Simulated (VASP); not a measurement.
Given:

```xyz
2
Lattice="3.0026 0.0000 0.0000 0.0000 3.0026 0.0000 0.0000 0.0000 4.0835" Properties=species:S:1:pos:R:3 pbc="T T T"
Ti     1.5013     1.5013     2.0418
Hg     0.0000     0.0000     0.0000
```

Computed with LDA (Ceperley-Alder, Perdew-Zunger), VASP's LDA PAW potentials (set 64) (plane waves; VASP). Settings: 300 eV cut-off, 7×7×6 Γ-centred mesh, Fermi-Dirac smearing of 0.050 eV, potentials Ti_sv Hg.

At this cut-off the stress carries a Pulay error, which pulls relaxed volumes low. Energy and stress use the plane-wave basis of the starting cell. The run has a spin-polarised start.

The ions, cell shape and volume are relaxed. Which structure does the run end with?

```xyz
2
Lattice="2.9334 0.0000 0.0000 0.0000 2.9334 0.0000 0.0000 0.0000 4.0269" Properties=species:S:1:pos:R:3 pbc="T T T"
Ti     1.4667     1.4667     2.0134
Hg     0.0000     2.9334     0.0000
```
Space group P4/mmm (123), at a tolerance of 0.03 Å. The cell ends with 0.00 μB, on the sites 0.00 0.00 μB.

How do energy and volume change from the first to the last step?

The energy (σ→0) changes by -25.1 meV/atom and the volume by -5.9 %, in 7 ionic steps.

```csv
step,E(σ→0) (eV),max force (eV/Å),pressure (GPa),volume (Å³)
1,-9.7957,0.000,-7.06,36.81
2,-9.7895,0.000,9.53,32.66
3,-9.8459,0.000,-0.08,34.71
4,-9.8459,0.000,0.07,34.67
5,-9.8459,0.000,0.05,34.66
6,-9.8460,0.000,0.08,34.65
7,-9.8459,0.000,0.05,34.65
```

The structure comes from a computed database's TiHg entry (P4/mmm); how it stands against other phases isn't given here. This run relaxes it. Symmetry was kept, so distortions that lower it aren't found. The k-mesh is coarse (spacing up to 0.31 per Å, 2π included), so the numbers may not be converged in it. The run is one of a series of settings (EDIFFG = -0.01, IBRION = 2, ISIF = 3, NSW = 50 against the base run), some of them coarse on purpose.
